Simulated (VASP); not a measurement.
A run of VASP 6.6.1 is set up as follows.

The input INCAR:

```
SYSTEM = EuBrCl
PREC = Accurate ; ENCUT = 520
EDIFF = 1E-7 ; ISMEAR = 0
SIGMA = 0.02 ; LREAL = .FALSE.
LASPH = .TRUE. ; NELM = 150
ALGO = Normal ; ISIF = 2
LWAVE = .FALSE. ; LCHARG = .TRUE.
ISPIN = 2 ; MAGMOM = 7.56 0 0
LORBIT = 11 ; LMAXMIX = 6
LDAU = .TRUE. ; LDAUTYPE = 2
LDAUL = 3 -1 -1 ; LDAUU = 6 0 0
LDAUJ = 0 0 0 ; LDAUPRINT = 1
LDIPOL = .TRUE. ; IDIPOL = 3
DIPOL = 0.5 0.5 0.500 ; GGA = PE
IVDW = 12 ; LELF = .TRUE.
LVHAR = .TRUE. ; LVACPOTAV = .TRUE.
NBANDS = 26
```

The input KPOINTS:

```
Automatic mesh
0
G
  6 6 1
  0 0 0
```

POSCAR

```
EuBrCl
1.0
    4.4172449356      0.0000000000      0.0000000000
   -2.2086224678      3.8254463290      0.0000000000
    0.0000000000      0.0000000000     32.0000000000
Eu Cl Br
1 1 1
Direct
    0.0000000000      0.0000000000      0.5026992711
    0.3333333333      0.6666666667      0.5461276682
    0.6666666667      0.3333333333      0.4511730606
```

Potentials or basis: VASP PAW PBE potentials, release 64 (Eu, Cl, Br).

Command:

```bash
$ cat potpaw_PBE.64/Eu/POTCAR potpaw_PBE.64/Cl/POTCAR potpaw_PBE.64/Br/POTCAR > POTCAR
$ mpirun -np 1 vasp_std > vasp.out
```

(1) Estimate the site moments.

(2) Predict the ionisation potential of the upper face.

(3) Estimate the largest force.

Answers

(1) Eu +6.74; Cl -0.02; Br -0.03 μB.

(2) 5.52 eV.

(3) 0.019 eV/Å.

Time and hardware: the PBE+D3(BJ)+U single point behind this (3 atoms in its input) took 13 min of wall time on one MPI rank of Intel Xeon Platinum 8259CL (Skylake/Cascade Lake). The host was shared, so the time is rough.
